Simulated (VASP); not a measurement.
These are PBE GGA with D3 dispersion (Becke-Johnson damping), VASP's PBE PAW potentials (set 64) (plane waves; VASP) values and carry that method's errors.

Input for VASP

### POSCAR
```
MoTe2 bilayer
1
    3.6441226656    -0.0000000000     0.0000000000
   -1.8220613328     3.1559028300     0.0000000000
   -0.0000000000    -0.0000000000    26.8255350184
Te Mo
4 2
Direct
  0.3333330000   0.6666670000   0.4405594338
  0.3333330000   0.6666670000   0.3050873976
  0.6666670000   0.3333330000   0.6949126024
  0.6666670000   0.3333330000   0.5594405662
  0.6666670000   0.3333330000   0.3728026154
  0.3333330000   0.6666670000   0.6271973846
```

### KPOINTS
```
Automatic mesh
0
Gamma
12 12 1
0 0 0
```

### INCAR
```
# general
SYSTEM   =  MoTe2 bilayer
PREC     =  Accurate
ENCUT    =  400
LREAL    =  .FALSE.
LASPH    =  .TRUE.

# electronic loop
EDIFF    =  1E-6
NELM     =  100
ALGO     =  Normal
LMAXMIX  =  4

# smearing
ISMEAR   =  0
SIGMA    =  0.05

# functional
GGA      =  PE
IVDW     =  12

# ions
IBRION   =  2
NSW      =  30
ISIF     =  2
EDIFFG   =  -0.02

# output
LWAVE    =  .FALSE.
LCHARG   =  .FALSE.
```

POTCAR, in this order: Te Mo_sv (PBE.64 set). Program: vasp_std.

What VASP printed:

File OUTCAR:
```
 ion  position               nearest neighbor table
   1  0.333  0.667  0.441-   5 2.78   5 2.78   5 2.78   2 3.63
   2  0.333  0.667  0.305-   5 2.78   5 2.78   5 2.78   1 3.63
   3  0.667  0.333  0.695-   6 2.78   6 2.78   6 2.78   4 3.63
   4  0.667  0.333  0.559-   6 2.78   6 2.78   6 2.78   3 3.63
   5  0.667  0.333  0.373-   2 2.78   2 2.78   2 2.78   1 2.78   1 2.78   1 2.78
   6  0.333  0.667  0.627-   3 2.78   3 2.78   3 2.78   4 2.78   4 2.78   4 2.78
  LATTYP: Found a hexagonal cell.
 ALAT       =     3.6441226656
 C/A-ratio  =     7.3613150489
 Subroutine PRICEL returns:
 Original cell was already a primitive cell.
 Subroutine GETGRP returns: Found 12 space group operations
The static configuration has the point symmetry D_3d.
The dynamic configuration has the point symmetry D_3d.
 Subroutine INISYM returns: Found 12 space group operations
 Subroutine IBZKPT returns following result:
 Found     19 irreducible k-points:

 Following reciprocal coordinates:
            Coordinates               Weight
  0.000000  0.000000  0.000000      1.000000
  0.083333  0.000000  0.000000      6.000000
  0.166667 -0.000000  0.000000      6.000000
  0.250000 -0.000000  0.000000      6.000000
  0.333333 -0.000000  0.000000      6.000000
  0.416667  0.000000  0.000000      6.000000
  0.500000 -0.000000  0.000000      3.000000
  0.083333  0.083333  0.000000      6.000000
  0.166667  0.083333  0.000000     12.000000
  0.250000  0.083333  0.000000     12.000000
  0.333333  0.083333  0.000000     12.000000
  0.416667  0.083333  0.000000     12.000000
  0.166667  0.166667  0.000000      6.000000
  0.250000  0.166667  0.000000     12.000000
  0.333333  0.166667  0.000000     12.000000
  0.416667  0.166667  0.000000      6.000000
  0.250000  0.250000  0.000000      6.000000
  0.333333  0.250000  0.000000     12.000000
  0.333333  0.333333  0.000000      2.000000
...
```

OSZICAR:
```
...
DAV:   6    -0.359363639420E+02    0.17978E-06   -0.33193E-06  1120   0.103E-02
   8 F= -.38585961E+02 E0= -.38585961E+02  d E =-.445274E-03
       N       E                     dE             d eps       ncg     rms          rms(c)
DAV:   1    -0.359319197164E+02    0.44444E-02   -0.59058E-01  1178   0.575E+00    0.279E-01
DAV:   2    -0.359345367417E+02   -0.26170E-02   -0.29032E-02  1241   0.992E-01    0.964E-02
DAV:   3    -0.359344335007E+02    0.10324E-03   -0.79074E-04  1386   0.173E-01    0.112E-01
DAV:   4    -0.359344366042E+02   -0.31035E-05   -0.94673E-05  1463   0.453E-02    0.721E-02
DAV:   5    -0.359344296653E+02    0.69389E-05   -0.23266E-05  1506   0.303E-02    0.402E-02
DAV:   6    -0.359344291981E+02    0.46723E-06   -0.12443E-05  1551   0.196E-02    0.150E-02
DAV:   7    -0.359344291726E+02    0.25495E-07   -0.33727E-06  1095   0.973E-03
   9 F= -.38586400E+02 E0= -.38586400E+02  d E =-.884985E-03
       N       E                     dE             d eps       ncg     rms          rms(c)
DAV:   1    -0.359195709033E+02    0.14858E-01   -0.23624E+00  1178   0.115E+01    0.556E-01
DAV:   2    -0.359301095174E+02   -0.10539E-01   -0.11682E-01  1263   0.199E+00    0.190E-01
DAV:   3    -0.359296832140E+02    0.42630E-03   -0.32287E-03  1350   0.348E-01    0.225E-01
DAV:   4    -0.359296990217E+02   -0.15808E-04   -0.38319E-04  1448   0.915E-02    0.145E-01
DAV:   5    -0.359296707464E+02    0.28275E-04   -0.95235E-05  1499   0.615E-02    0.808E-02
DAV:   6    -0.359296693436E+02    0.14028E-05   -0.50034E-05  1558   0.392E-02    0.291E-02
DAV:   7    -0.359296696133E+02   -0.26969E-06   -0.13901E-05  1550   0.195E-02    0.130E-02
DAV:   8    -0.359296691185E+02    0.49480E-06   -0.54733E-06  1296   0.102E-02
  10 F= -.38586424E+02 E0= -.38586424E+02  d E =-.908673E-03
       N       E                     dE             d eps       ncg     rms          rms(c)
DAV:   1    -0.359298823076E+02   -0.21269E-03   -0.49875E-01  1178   0.529E+00    0.251E-01
DAV:   2    -0.359320987594E+02   -0.22165E-02   -0.24437E-02  1255   0.911E-01    0.913E-02
DAV:   3    -0.359320152534E+02    0.83506E-04   -0.62547E-04  1349   0.155E-01    0.107E-01
DAV:   4    -0.359320177216E+02   -0.24683E-05   -0.78042E-05  1471   0.402E-02    0.719E-02
DAV:   5    -0.359320117995E+02    0.59222E-05   -0.20170E-05  1521   0.285E-02    0.403E-02
DAV:   6    -0.359320118952E+02   -0.95766E-07   -0.10217E-05  1526   0.178E-02    0.149E-02
DAV:   7    -0.359320122271E+02   -0.33185E-06   -0.41759E-06  1210   0.110E-02
  11 F= -.38586563E+02 E0= -.38586563E+02  d E =-.104765E-02
       N       E                     dE             d eps       ncg     rms          rms(c)
DAV:   1    -0.359315885866E+02    0.42331E-03   -0.15983E-02  1178   0.958E-01    0.353E-02
DAV:   2    -0.359316595484E+02   -0.70962E-04   -0.76282E-04  1178   0.163E-01    0.157E-02
DAV:   3    -0.359316572209E+02    0.23275E-05   -0.14488E-05  1328   0.251E-02    0.182E-02
DAV:   4    -0.359316572599E+02   -0.38977E-07   -0.21189E-06   926   0.654E-03
  12 F= -.38586652E+02 E0= -.38586652E+02  d E =-.890254E-04
       N       E                     dE             d eps       ncg     rms          rms(c)
DAV:   1    -0.359299456652E+02    0.17116E-02   -0.14395E-01  1178   0.288E+00    0.112E-01
DAV:   2    -0.359305813708E+02   -0.63571E-03   -0.69225E-03  1178   0.489E-01    0.436E-02
DAV:   3    -0.359305585948E+02    0.22776E-04   -0.15749E-04  1371   0.802E-02    0.508E-02
DAV:   4    -0.359305593248E+02   -0.73001E-06   -0.20943E-05  1288   0.208E-02    0.314E-02
DAV:   5    -0.359305575115E+02    0.18133E-05   -0.10756E-05  1391   0.195E-02    0.184E-02
DAV:   6    -0.359305579888E+02   -0.47729E-06   -0.28911E-06  1012   0.979E-03
  13 F= -.38586886E+02 E0= -.38586886E+02  d E =-.323077E-03
       N       E                     dE             d eps       ncg     rms          rms(c)
DAV:   1    -0.359258485543E+02    0.47090E-02   -0.57525E-01  1178   0.575E+00    0.236E-01
DAV:   2    -0.359284002780E+02   -0.25517E-02   -0.27857E-02  1178   0.978E-01    0.812E-02
DAV:   3    -0.359283021821E+02    0.98096E-04   -0.67778E-04  1343   0.166E-01    0.983E-02
DAV:   4    -0.359283065418E+02   -0.43597E-05   -0.91128E-05  1433   0.433E-02    0.577E-02
DAV:   5    -0.359282999163E+02    0.66255E-05   -0.36528E-05  1552   0.357E-02    0.348E-02
DAV:   6    -0.359283012497E+02   -0.13334E-05   -0.10127E-05  1325   0.182E-02    0.146E-02
DAV:   7    -0.359283014330E+02   -0.18330E-06   -0.38742E-06  1262   0.109E-02
  14 F= -.38587304E+02 E0= -.38587304E+02  d E =-.740917E-03
       N       E                     dE             d eps       ncg     rms          rms(c)
DAV:   1    -0.359135864801E+02    0.14715E-01   -0.23019E+00  1178   0.115E+01    0.478E-01
DAV:   2    -0.359238412698E+02   -0.10255E-01   -0.11186E-01  1178   0.196E+00    0.161E-01
DAV:   3    -0.359234419916E+02    0.39928E-03   -0.27114E-03  1343   0.332E-01    0.198E-01
DAV:   4    -0.359234592207E+02   -0.17229E-04   -0.36813E-04  1433   0.869E-02    0.116E-01
DAV:   5    -0.359234298964E+02    0.29324E-04   -0.14357E-04  1560   0.708E-02    0.715E-02
DAV:   6    -0.359234343143E+02   -0.44179E-05   -0.41714E-05  1349   0.368E-02    0.292E-02
DAV:   7    -0.359234345222E+02   -0.20789E-06   -0.15177E-05  1453   0.209E-02    0.160E-02
DAV:   8    -0.359234351176E+02   -0.59546E-06   -0.41869E-06  1181   0.107E-02
  15 F= -.38587813E+02 E0= -.38587813E+02  d E =-.125025E-02
       N       E                     dE             d eps       ncg     rms          rms(c)
DAV:   1    -0.358724339135E+02    0.51001E-01   -0.92086E+00  1178   0.230E+01    0.958E-01
DAV:   2    -0.359138883946E+02   -0.41454E-01   -0.45131E-01  1178   0.395E+00    0.321E-01
DAV:   3    -0.359122734561E+02    0.16149E-02   -0.10750E-02  1322   0.664E-01    0.395E-01
DAV:   4    -0.359123381149E+02   -0.64659E-04   -0.14761E-03  1447   0.175E-01    0.233E-01
DAV:   5    -0.359122237282E+02    0.11439E-03   -0.55115E-04  1559   0.139E-01    0.147E-01
DAV:   6    -0.359122360906E+02   -0.12362E-04   -0.18151E-04  1443   0.758E-02    0.586E-02
DAV:   7    -0.359122351165E+02    0.97410E-06   -0.49687E-05  1644   0.375E-02    0.343E-02
DAV:   8    -0.359122373734E+02   -0.22570E-05   -0.15511E-05  1396   0.193E-02    0.111E-02
DAV:   9    -0.359122375073E+02   -0.13384E-06   -0.39646E-06  1249   0.110E-02
  16 F= -.38587479E+02 E0= -.38587479E+02  d E =-.915958E-03
       N       E                     dE             d eps       ncg     rms          rms(c)
DAV:   1    -0.359007263953E+02    0.11511E-01   -0.45672E+00  1178   0.162E+01    0.663E-01
DAV:   2    -0.359211658912E+02   -0.20439E-01   -0.22260E-01  1178   0.277E+00    0.234E-01
DAV:   3    -0.359203695302E+02    0.79636E-03   -0.52550E-03  1343   0.464E-01    0.283E-01
DAV:   4    -0.359203972324E+02   -0.27702E-04   -0.71437E-04  1454   0.120E-01    0.171E-01
DAV:   5    -0.359203293142E+02    0.67918E-04   -0.27556E-04  1552   0.990E-02    0.103E-01
DAV:   6    -0.359203358048E+02   -0.64906E-05   -0.74912E-05  1339   0.498E-02    0.431E-02
DAV:   7    -0.359203369716E+02   -0.11668E-05   -0.54856E-05  1638   0.374E-02    0.179E-02
DAV:   8    -0.359203348835E+02    0.20881E-05   -0.91753E-06  1314   0.163E-02    0.926E-03
DAV:   9    -0.359203346021E+02    0.28137E-06   -0.30194E-06  1148   0.864E-03
  17 F= -.38587908E+02 E0= -.38587908E+02  d E =-.134439E-02
       N       E                     dE             d eps       ncg     rms          rms(c)
DAV:   1    -0.359200149551E+02    0.31993E-03   -0.88081E-03  1178   0.677E-01    0.400E-02
DAV:   2    -0.359200498288E+02   -0.34874E-04   -0.37652E-04  1430   0.115E-01    0.115E-02
DAV:   3    -0.359200503819E+02   -0.55309E-06   -0.93475E-06  1514   0.152E-02
  18 F= -.38587961E+02 E0= -.38587961E+02  d E =-.537717E-04
```

File OUTCAR:
```
------------------------ aborting loop because EDIFF is reached ----------------------------------------
 Edisp (eV)   -2.66791
  FORCE on cell =-STRESS in cart. coord.  units (eV):
  Direction    XX          YY          ZZ          XY          YZ          ZX
  --------------------------------------------------------------------------------------
  Total      -5.67115    -5.67115    -0.27505    -0.00000     0.00000     0.00000
  in kB     -29.45214   -29.45214    -1.42840    -0.00000     0.00000     0.00000
  external pressure =      -20.11 kB  Pullay stress =        0.00 kB
  volume of cell :      308.51
      direct lattice vectors                 reciprocal lattice vectors
     3.644122666  0.000000000  0.000000000     0.274414473  0.158433268  0.000000000
    -1.822061333  3.155902830  0.000000000     0.000000000  0.316866537  0.000000000
     0.000000000  0.000000000 26.825535018     0.000000000  0.000000000  0.037277914
 POSITION                                       TOTAL-FORCE (eV/Angst)
 -----------------------------------------------------------------------------------
     -0.00000      2.10394     11.81520        -0.000000      0.000000     -0.008226
     -0.00000      2.10394      8.28101         0.000000      0.000000      0.002162
      1.82206      1.05197     18.54452        -0.000000      0.000000     -0.002162
      1.82206      1.05197     15.01033        -0.000000     -0.000000      0.008226
      1.82206      1.05197     10.04703         0.000000      0.000000      0.005468
     -0.00000      2.10394     16.77850         0.000000     -0.000000     -0.005468
 -----------------------------------------------------------------------------------
    total drift:                               -0.000000      0.000000      0.000000
  FREE ENERGIE OF THE ION-ELECTRON SYSTEM (eV)
  ---------------------------------------------------
  free  energy   TOTEN  =       -38.5879613213 eV

  energy  without entropy=      -38.5879613101  energy(sigma->0) =      -38.58796132

 reached required accuracy - stopping structural energy minimisation
```
(Selected blocks of OUTCAR.)

**CONTCAR**
```
MoTe2 bilayer
   1.00000000000000
     3.6441226655999999    0.0000000000000000    0.0000000000000000
    -1.8220613327999999    3.1559028300000000    0.0000000000000000
     0.0000000000000000    0.0000000000000000   26.8255350184000001
  Te              Mo
     4     2
Direct
     0.3333330000000032    0.6666669999999968    0.4404461553728646
     0.3333330000000032    0.6666669999999968    0.3086988185972677
     0.6666669999999968    0.3333330000000032    0.6913011814027321
     0.6666669999999968    0.3333330000000032    0.5595538446271355
     0.6666669999999968    0.3333330000000032    0.3745325025669222
     0.3333330000000032    0.6666669999999968    0.6254674974330781
```

The cell holds a wide vacuum, so values per volume refer to the whole cell.

The cell is a sheet with vacuum, built from a generated structure.
